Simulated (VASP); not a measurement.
Here is the system:

```xyz
6
Lattice="4.9359 0.0000 0.0000 0.0000 4.9359 0.0000 0.0000 0.0000 2.9002" Properties=species:S:1:pos:R:3 pbc="T T T"
Nb     2.4679     2.4679     1.4501
Nb     0.0000     4.9359     0.0000
O      3.5152     3.5152     2.9002
O      1.4207     1.4207     0.0000
O      3.8887     1.0472     1.4501
O      1.0472     3.8887     1.4501
```

Calculation: r2SCAN meta-GGA, VASP's PBE PAW potentials (set 64) (plane waves; VASP 6.6.1). Numerical set-up: 520 eV cut-off, 7×7×12 Γ-centred mesh, tetrahedra with Blöchl corrections, potentials Nb_sv O.

The cores are frozen, which limits the accuracy of field gradients.

Give the principal components of the electric field gradient (V/Å²) and the asymmetry η at each nucleus.

```csv
atom,Vxx,Vyy,Vzz,η
Nb1,-24.3,-7.6,31.9,0.52
Nb2,-24.3,-7.6,31.9,0.52
O3,8.7,1.7,-10.4,0.67
O4,8.7,1.7,-10.4,0.67
O5,8.7,1.7,-10.4,0.67
O6,8.7,1.7,-10.4,0.67
```

The structure comes from a computed database's NbO2 entry (P4_2/mnm); how it stands against other phases isn't given here. It was relaxed first.
